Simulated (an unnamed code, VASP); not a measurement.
# Ni (Ni(100) film of 3 layers) in two plane-wave programs, part 2 of 2

Wanted: the spread between two codes on one cell, functional and k mesh. The cell is taken from a series of runs on this material, whose earlier steps may have relaxed, scaled, displaced or heated it; both programs get it as it stands.

VASP 6.6.1 and the unnamed code.

So far: Starting point; the unnamed code: single point, PBE.

### Step 3. VASP: single point, PBE

Level of this step: PBE, spin-polarised from a ferromagnetic start; plane waves and PAW (Ni) (VASP).

The same cell, functional, mesh and smearing now go to VASP, with its own data sets.

Lines of VASP's logs that name or quote its potential files are left out.

File INCAR:

```
SYSTEM = Ni
PREC = Accurate
ENCUT = 520
EDIFF = 1E-06
NELM = 200
ISMEAR = 0
SIGMA = 0.1
LREAL = .FALSE.
ALGO = Normal
GGA = PE
NBANDS = 24
ISPIN = 2
MAGMOM = 0.8 0.75 0.8
LASPH = .TRUE.
LMAXMIX = 4
LORBIT = 11
LWAVE = .FALSE.
LCHARG = .FALSE.
ISIF = 2
LDIPOL = .TRUE.
IDIPOL = 3
DIPOL = 0.5 0.5 0.5
LVHAR = .TRUE.
GGA_COMPAT = .FALSE.
NELMDL = -8
```

File POSCAR:

```
Ni
1.0
    2.4890200000      0.0000000000      0.0000000000
    0.0000000000      2.4890200000      0.0000000000
    0.0000000000      0.0000000000     14.5200000000
Ni
3
Direct
    0.0000000000      0.0000000000      0.3787878800
    0.5000000000      0.5000000000      0.5000000000
    0.0000000000      0.0000000000      0.6212121200
```

File KPOINTS:

```
Automatic mesh
0
Gamma
8 8 1
0 0 0
```

The projector-augmented-wave data sets are Ni (PBE family, release 64).

On the command line:

```
> mpirun -np 1 vasp_std
```

Numbers of over 12 decimals in the logs are rounded to 6 here.

The log of the run:

```text
[banner, memory and clock lines left out]
running    1 mpi-ranks, on    1 nodes
 distrk:  each k-point on    1 cores,    1 groups
 distr:  one band on    1 cores,    1 groups

 POSCAR found type information on POSCAR Ni
 POSCAR found :  1 types and       3 ions
 LDA part: xc-table for (Slater+PW92), standard interpolation
 POSCAR, INCAR and KPOINTS ok, starting setup
 FFT: planning ... GRIDC
 FFT: planning ... GRID_SOFT
 FFT: planning ... GRID
 WAVECAR not read
 entering main loop
       N       E                     dE             d eps       ncg     rms          rms(c)
DAV:   1     0.182848477205E+03    0.18285E+03   -0.13369E+04  1440   0.133E+03
DAV:   2    -0.729886959897E+01   -0.19015E+03   -0.17829E+03  1464   0.275E+02
DAV:   3    -0.171394569272E+02   -0.98406E+01   -0.95509E+01  1696   0.872E+01
DAV:   4    -0.172561674850E+02   -0.11671E+00   -0.11668E+00  1720   0.102E+01
DAV:   5    -0.172586736146E+02   -0.25061E-02   -0.25061E-02  2152   0.104E+00
DAV:   6    -0.172587087538E+02   -0.35139E-04   -0.35139E-04  1800   0.124E-01
DAV:   7    -0.172587094653E+02   -0.71151E-06   -0.71161E-06  2056   0.167E-02
DAV:   8    -0.172587094732E+02   -0.78958E-08   -0.78542E-08  1184   0.209E-03    0.151E+01
DAV:   9    -0.165202188031E+02    0.73849E+00   -0.24559E+01  1632   0.759E+01    0.175E+01
DAV:  10    -0.168828736847E+02   -0.36265E+00   -0.30749E+01  1608   0.986E+01    0.180E+01
DAV:  11    -0.146733426412E+02    0.22095E+01   -0.31373E+00  1824   0.474E+01    0.240E+00
DAV:  12    -0.147406261426E+02   -0.67284E-01   -0.80616E-01  1728   0.131E+01    0.349E+00
DAV:  13    -0.147045435554E+02    0.36083E-01   -0.18648E-01  1600   0.886E+00    0.688E-01
DAV:  14    -0.147013973221E+02    0.31462E-02   -0.24866E-02  1648   0.194E+00    0.387E-01
[...]
DAV:  21    -0.146984822332E+02   -0.61091E-04   -0.25908E-05  1544   0.576E-02    0.107E-02
DAV:  22    -0.146986175958E+02   -0.13536E-03   -0.15149E-05  1456   0.618E-02    0.239E-02
DAV:  23    -0.146986947131E+02   -0.77117E-04   -0.13715E-05  1432   0.739E-02    0.790E-03
DAV:  24    -0.146987327620E+02   -0.38049E-04   -0.17450E-06  1184   0.814E-03    0.852E-03
DAV:  25    -0.146987513992E+02   -0.18637E-04   -0.11573E-06  1112   0.153E-02    0.199E-03
DAV:  26    -0.146987554769E+02   -0.40777E-05   -0.25191E-07  1064   0.331E-03    0.907E-04
DAV:  27    -0.146987567703E+02   -0.12934E-05   -0.51320E-08  1024   0.202E-03    0.347E-04
DAV:  28    -0.146987571014E+02   -0.33113E-06   -0.18549E-08  1008   0.903E-04
   1 F= -.14698757E+02 E0= -.14687170E+02  d E =-.231733E-01  mag=     2.2029
```

Parts of OUTCAR (step 3):

```text
ion  position               nearest neighbor table
   1  0.000  0.000  0.379-   2 2.49   2 2.49   2 2.49   2 2.49
   2  0.500  0.500  0.500-   1 2.49   3 2.49   1 2.49   3 2.49   1 2.49   3 2.49   1 2.49   3 2.49

  LATTYP: Found a simple tetragonal cell.
 ALAT       =     2.4890200000
 C/A-ratio  =     5.8336212646

 Subroutine GETGRP returns: Found 16 space group operations
 (whereof 16 operations were pure point group operations)

The static configuration has the point symmetry D_4h.

 Found     15 irreducible k-points:

   k-points           NKPTS =     15   k-points in BZ     NKDIM =     15   number of bands    NBANDS=     24

   dimension x,y,z NGX =    20 NGY =   20 NGZ =  108
   dimension x,y,z NGXF=    40 NGYF=   40 NGZF=  216

   ENCUT  =  520.0 eV  38.22 Ry    6.18 a.u.   4.63  4.63 27.00*2*pi/ulx,y,z

   NELECT =      30.0000    total number of electrons

 k-points in reciprocal lattice and weights: Automatic mesh
   0.00000000  0.00000000  0.00000000       0.016
   0.12500000  0.00000000  0.00000000       0.062
   0.25000000  0.00000000  0.00000000       0.062
   0.37500000  0.00000000  0.00000000       0.062
   0.50000000  0.00000000  0.00000000       0.031
   0.12500000  0.12500000  0.00000000       0.062
   0.25000000  0.12500000  0.00000000       0.125
   0.37500000  0.12500000  0.00000000       0.125
   0.50000000  0.12500000  0.00000000       0.062
[...]
0.50000000  0.37500000  0.00000000       0.062
   0.50000000  0.50000000  0.00000000       0.016

 dipolmoment           0.000000      0.000000      0.000000 electrons x Angstroem

 average (electrostatic) potential at core
       1 -90.6427       2 -91.0135       3 -90.6427

 E-fermi :   0.4129

 spin component 1
 k-point     1 :       0.0000    0.0000    0.0000
  band No.  band energies     occupation
    ...
     14      -0.3044      1.00000
     15      -0.1961      1.00000
     16      -0.1961      1.00000
     17      -0.1566      1.00000
     18      -0.0268      1.00000
     19       1.9934      0.00000
     20       4.8803      0.00000
     21       6.2990      0.00000
     22       7.7857      0.00000
     23      11.3510      0.00000
    ...

 k-point     2 :       0.1250    0.0000    0.0000
  band No.  band energies     occupation
    ...
     13      -0.6120      1.00000
     14      -0.5858      1.00000
     15      -0.4636      1.00000
     16      -0.2461      1.00000
     17      -0.1435      1.00000
     18       0.6118      0.00245
     19       2.7679      0.00000
     20       5.2488      0.00000
     21       6.7291      0.00000
     22       8.1117      0.00000
    ...

 k-point     3 :       0.2500    0.0000    0.0000
  band No.  band energies     occupation
    ...
     13      -0.6999      1.00000
     14      -0.6538      1.00000
     15      -0.5690      1.00000
     16      -0.2936      1.00000
     17      -0.1747      1.00000
     18       1.7522      0.00000
     19       4.3405      0.00000
     20       6.3381      0.00000
     21       7.9820      0.00000
     22       8.6001      0.00000
    ...

 k-point     4 :       0.3750    0.0000    0.0000
  band No.  band energies     occupation
    ...
     13      -0.6733      1.00000
     14      -0.2980      1.00000
     15      -0.2434      1.00000
     16      -0.1658      1.00000
     17      -0.0449      1.00000
     18       2.9524      0.00000
     19       5.2346      0.00000
     20       5.8732      0.00000
     21       7.7848      0.00000
     22       8.2248      0.00000
    ...

 k-point     5 :       0.5000    0.0000    0.0000
  band No.  band energies     occupation
    ...
     11      -1.0457      1.00000
     12      -0.5881      1.00000
     13      -0.4155      1.00000
     14      -0.3637      1.00000
     15      -0.2204      1.00000
     16       0.9931      0.00000
     17       1.2951      0.00000
     18       1.4540      0.00000
     19       4.6781      0.00000
     20       5.3573      0.00000
    ...

 k-point     6 :       0.1250    0.1250    0.0000
  band No.  band energies     occupation
    ...
     13      -0.8250      1.00000
     14      -0.7126      1.00000
     15      -0.4260      1.00000
     16      -0.2960      1.00000
     17      -0.2297      1.00000
     18       1.1352      0.00000
     19       3.3716      0.00000
     20       5.6176      0.00000
     21       7.1552      0.00000
     22       8.4412      0.00000
    ...

  Total       -2.0918174     -2.0918174     -1.1378348      0.0000000     -0.0000000     -0.0000000
  in kB      -37.2572637    -37.2572637    -20.2659230      0.0000000     -0.0000000     -0.0000000
  external PRESSURE =     -31.5934835 kB  Pullay stress =       0.0000000 kB

  energy-cutoff  :      520.00
  volume of cell :       89.95
      direct lattice vectors                 reciprocal lattice vectors
     2.489020000  0.000000000  0.000000000     0.401764550  0.000000000  0.000000000
     0.000000000  2.489020000  0.000000000     0.000000000  0.401764550  0.000000000
     0.000000000  0.000000000 14.520000000     0.000000000  0.000000000  0.068870523

 POSITION                                       TOTAL-FORCE (eV/Angst)
 -----------------------------------------------------------------------------------
      0.00000      0.00000      5.50000        -0.000000     -0.000000      0.322892
      1.24451      1.24451      7.26000        -0.000000      0.000000     -0.000000
      0.00000      0.00000      9.02000         0.000000      0.000000     -0.322892
 -----------------------------------------------------------------------------------
    total drift:                               -0.000000      0.000000      0.000000

  FREE ENERGIE OF THE ION-ELECTRON SYSTEM (eV)
  ---------------------------------------------------
  free  energy   TOTEN  =       -14.6987571014 eV

  energy  without entropy=      -14.6755837622  energy(sigma->0) =      -14.68717043

 vacuum level on the upper side and lower side of the slab         5.272         5.272

 total charge
# of ion       s       p       d       tot
------------------------------------------
    1        0.470   0.335   8.317   9.122
    2        0.490   0.493   8.303   9.287
    3        0.470   0.335   8.317   9.122
--------------------------------------------------
tot          1.431   1.163  24.938  27.531

 magnetization (x)
# of ion       s       p       d       tot
------------------------------------------
    1       -0.002  -0.016   0.790   0.773
    2       -0.005  -0.021   0.739   0.713
    3       -0.002  -0.016   0.790   0.773
--------------------------------------------------
tot         -0.008  -0.052   2.319   2.258

[... 6 further parts left out ...]
```

The run ends at a pressure of -3.16 GPa, with forces up to 0.32 eV/Å.

### Step 4. Side by side

Known differences besides the potentials themselves: VASP starts from the moments at which the unnamed code ended; the unnamed code cuts the interaction across the vacuum, VASP repeats the sheet with a dipole correction (LDIPOL); the data sets hold 54 valence electrons in the unnamed code (on its PAW soft_1 files) and 30 in VASP; the cutoff is 420 eV in the unnamed code and 520 eV in VASP; site moments are counted in spheres of each program's own size. Total energies have different zeros and are not compared.

Both answers:

| quantity | unnamed code | VASP | difference |
| --- | --- | --- | --- |
| total moment (μB) | 2.21 | 2.20 | +0.01 |
| moment on Ni1 (μB) | 0.80 | 0.77 | +0.03 |
| moment on Ni3 (μB) | 0.80 | 0.77 | +0.03 |
| moment on Ni2 (μB) | 0.75 | 0.71 | +0.03 |

Forces (eV/Å; atoms numbered as in POSCAR):

| atom | unnamed code x, y, z | VASP x, y, z |
| --- | --- | --- |
| Ni1 | 0.000, 0.000, 0.329 | 0.000, 0.000, 0.323 |
| Ni2 | 0.000, 0.000, 0.000 | 0.000, 0.000, 0.000 |
| Ni3 | 0.000, 0.000, -0.329 | 0.000, 0.000, -0.323 |

The forces differ by 2.9 meV/Å r.m.s., which is 1.9 % of the r.m.s. force of 0.152 eV/Å (both taken over all components). Where the cell holds vacuum, a pressure given here is an average over it and none of the material.

### Step 5. The unnamed code: zone-centre phonons, PBE

Second derivatives magnify differences that forces hide, and they need a tight electronic threshold.

The cell is taken from a series of runs on this material, whose earlier steps may have relaxed, scaled, displaced or heated it; both programs get it as it stands.

File input.yaml:

```yaml
crystal:
  lattice:
    - [2.4198346145, 0.0, 0.0]
    - [0.0, 2.4198346145, 0.0]
    - [0.0, 0.0, 30.8399999296]
  atoms:
    - { symbol: Ni, position: [0.0, 0.0, 0.1780481476], spin: 0.84 }
    - { symbol: Ni, position: [0.5, 0.5, 0.2354085608], spin: 0.75 }
    - { symbol: Ni, position: [0.0, 0.0, 0.2927689741], spin: 0.84 }
  periodic: [true, true, false]
kpoints:
  mp_grid: { grid: [6, 6, 1] }
hamiltonian:
  xc: pbe
  pseudopotentials: { kind: paw, paw: { folder: soft_1 } }
scf:
  occupations: { method: gaussian, width: 0.15 }
output:
  eigenvalues: true
  populations: true
magnetization:
  spin_polarized: true
phonons:
  method: dfpt
  qmesh: [2, 2, 1]
  temperatures: { t_max: 1000, t_step: 50 }
  qpath:
    path: [[0.0, 0.0, 0.0], [0.0, 0.5, 0.0], [0.5, 0.5, 0.0], [0.0, 0.0, 0.0]]
    npoints: 10
  electrical_resistivity:
    mesh: [12, 12, 1]
    temperatures: [20.0, 50.0, 77.0, 100.0, 150.0, 200.0, 300.0, 400.0, 600.0, 800.0]
  electron_occupations: "off"
```

On the command line:

```
> dft run input.yaml --threads 8 --pin off --max-ram 20480MiB --backend cpu --events-out ev --progress --plain --runs-dir out
```

The log of the run:

```text
[...]
vibrations of 4 cells: unjudged by the run; compare a larger repeat
  the changes of the potential over all sites missed a rigid shift's by 0.31 % (the site terms' by 0.01 %)
  between the force constants' wavevectors the phonons are obtained by Fourier interpolation alone: phonons.electron_occupations is off
--- Löwdin populations: 3 sites ---
  site symbol       q [e]    m [muB]
     0     Ni     17.8096     0.6844
     1     Ni     17.7661     0.6567
     2     Ni     17.8096     0.6844
  spilling = 0.011385 (of n_electrons = 54.000000)
```

Elapsed: 5.1 min, on 8 threads of Arm Neoverse N1, shared host; peak memory 2.5 GiB.

### Step 6. VASP: zone-centre phonons, PBE

The same cell, functional, mesh and smearing now go to VASP, with its own data sets.

File INCAR:

```
SYSTEM = Ni
PREC = Accurate
ENCUT = 600
EDIFF = 1E-08
NELM = 200
ISMEAR = 0
SIGMA = 0.15
LREAL = .FALSE.
ALGO = Normal
GGA = PE
NBANDS = 24
ISPIN = 2
MAGMOM = 0.7 0.67 0.7
LASPH = .TRUE.
LMAXMIX = 4
LORBIT = 11
LWAVE = .FALSE.
LCHARG = .FALSE.
ISIF = 2
IBRION = 8
GGA_COMPAT = .FALSE.
NELMDL = -8
```

File POSCAR:

```
Ni
1.0
    2.4198346145      0.0000000000      0.0000000000
    0.0000000000      2.4198346145      0.0000000000
    0.0000000000      0.0000000000     30.8399999296
Ni
3
Direct
    0.0000000000      0.0000000000      0.1780481476
    0.5000000000      0.5000000000      0.2354085609
    0.0000000000      0.0000000000      0.2927689741
```

File KPOINTS:

```
Automatic mesh
0
Gamma
6 6 1
0 0 0
```

On the command line:

```
> mpirun -np 1 vasp_std
```

The log of the run:

```text
[... set-up lines as in an earlier step ...]
 entering main loop
       N       E                     dE             d eps       ncg     rms          rms(c)
DAV:   1     0.189090229961E+03    0.18909E+03   -0.12676E+04   960   0.119E+03
DAV:   2    -0.901293968081E+01   -0.19810E+03   -0.18783E+03  1000   0.268E+02
DAV:   3    -0.172623805519E+02   -0.82494E+01   -0.81317E+01  1184   0.774E+01
DAV:   4    -0.173717075706E+02   -0.10933E+00   -0.10930E+00  1232   0.983E+00
[...]
DAV:  41    -0.147712399110E+02   -0.14983E-07    0.10557E-11   744   0.486E-05    0.603E-06
DAV:  42    -0.147712399294E+02   -0.18446E-07    0.70078E-12   704   0.337E-05    0.114E-05
DAV:  43    -0.147712399383E+02   -0.89167E-08    0.26412E-11   744   0.276E-05
   1 F= -.14771240E+02 E0= -.14744834E+02  d E =-.528125E-01  mag=     1.9045
 Linear response reoptimize wavefunctions to high precision
DAV:   1    -0.147712399423E+02   -0.39286E-08    0.23174E-11   736   0.170E-05
DAV:   2    -0.147712399423E+02   -0.29104E-10    0.34201E-11   704   0.997E-06
 Linear response DOF=           4
[...]
RMM:  14    -0.175965125026E+00    0.45536E-06   -0.83631E-10  2504   0.828E-05    0.280E-05
RMM:  15    -0.175965047567E+00    0.77459E-07   -0.33810E-12  2713   0.320E-05    0.196E-05
RMM:  16    -0.175965054857E+00   -0.72906E-08    0.32227E-10  2624   0.175E-05    0.197E-05
 first order change of Fermi-energy   0.11988E-02
 force on displaced ion       2 direction 1 :  -5.399   0.000   0.000
 Linear response progress:
  Degree of freedom:   4/  4
       N       E                     dE             d eps       ncg     rms          rms(c)
RMM:   1    -0.214223764867E+00   -0.21422E+00   -0.35658E-02  1855   0.247E+00
RMM:   2    -0.210474310652E+00    0.37495E-02   -0.67637E-03  1198   0.110E+00    0.411E-01
RMM:   3    -0.259230251343E+00   -0.48756E-01    0.29461E-03  1485   0.107E+00    0.469E+00
RMM:   4    -0.210474503456E+00    0.48756E-01   -0.78329E-03  1425   0.885E-01    0.270E-01
[...]
RMM:  20    -0.210841868517E+00    0.11889E-06    0.20370E-09  1626   0.178E-04    0.943E-05
RMM:  21    -0.210841760056E+00    0.10846E-06   -0.28149E-10  1763   0.663E-05    0.114E-05
RMM:  22    -0.210841752831E+00    0.72245E-08    0.15646E-10  1743   0.288E-05    0.376E-06
 first order change of Fermi-energy  -0.25925E-02
 force on displaced ion       2 direction 3 :   0.000  -0.000  -9.340
 Linear response finished
```

OUTCAR, selected parts (step 6):

```text
  Total        0.0033022      0.0033022     -0.1576796      0.0000000      0.0000000      0.0000000
  in kB        0.0292974      0.0292974     -1.3989437      0.0000000      0.0000000      0.0000000
  external PRESSURE =      -0.4467830 kB  Pullay stress =       0.0000000 kB

 POSITION                                       TOTAL-FORCE (eV/Angst)
 -----------------------------------------------------------------------------------
      0.00000      0.00000      5.49100         0.000000      0.000000      0.038683
      1.20992      1.20992      7.26000         0.000000     -0.000000      0.000000
      0.00000      0.00000      9.02900         0.000000      0.000000     -0.038683
 -----------------------------------------------------------------------------------
    total drift:                               -0.000000      0.000000      0.000316

 magnetization (x)
# of ion       s       p       d       tot
------------------------------------------
    1       -0.006  -0.022   0.692   0.665
    2       -0.009  -0.026   0.669   0.634
    3       -0.006  -0.022   0.692   0.665
--------------------------------------------------
tot         -0.022  -0.069   2.053   1.963

[... 2 further parts left out ...]
```

### Step 7. Side by side

What differs besides the data sets and the points named for the pairs above, as far as they apply: the unnamed code cuts the interaction across the vacuum, VASP repeats the sheet without a dipole correction; VASP's run holds the zone centre alone; the data sets hold 54 valence electrons in the unnamed code (on its PAW soft_1 files) and 30 in VASP; the cutoff is 420 eV in the unnamed code and 600 eV in VASP. Total energies have different zeros and are not compared.

Both answers:

| quantity | unnamed code | VASP | difference |
| --- | --- | --- | --- |
| optical mode 1 to 2 (cm⁻¹) | 111.6 | 111.9 | -0.31 % |
| optical mode 3 (cm⁻¹) | 168.5 | 165.9 | +1.58 % |
| optical mode 4 to 5 (cm⁻¹) | 192.2 | 193.5 | -0.68 % |
| optical mode 6 (cm⁻¹) | 254.5 | 254.3 | +0.05 % |

Modes are paired by rising frequency, not by their patterns, so a pair may set unlike modes beside each other; they are those without the splitting of longitudinal modes. Moments aren't recorded for both runs of this pair, so they may hold unlike magnetic states. Where the cell holds vacuum, a pressure given here is an average over it and none of the material.

### Step 8. Results

| Item | Value |
| --- | --- |
| r.m.s. force difference (single point, PBE) | 2.9 meV/Å |
| r.m.s. difference of the optical zone-centre modes, each program's sorted by frequency (zone-centre phonons, PBE) | 1.3 cm⁻¹ |
| difference in optical mode 3 (zone-centre phonons, PBE) | +1.6 % |

**Reading.** The r.m.s. force difference is 2.9 meV/Å (single point, PBE), within the 12 meV/Å picked in this series as the mark of a large difference. The data sets hold unlike numbers of valence electrons (54 in the unnamed code and 30 in VASP), so part of the differences may come from the potentials. Among the rows given in per cent, the largest difference of the zone-centre phonons, PBE pair is in optical mode 3, +1.6 %. How closely two codes agree says nothing of how well the functional describes the real material.

[Lines on the potential files, build, host, timing and source positions are cut from VASP's logs without a mark.]

[Logs are printed without paths, hosts, clocks, repeated set-up lines and the standing remarks that a program may print on its own settings, such as how far it seeks lower states.]

[Hosts, paths, dates, database ids (printed as entryN), source tags and the programs' standing remarks are cut or masked in the printed files.]

[VASP runs that did not converge can be left out without a line of their own.]
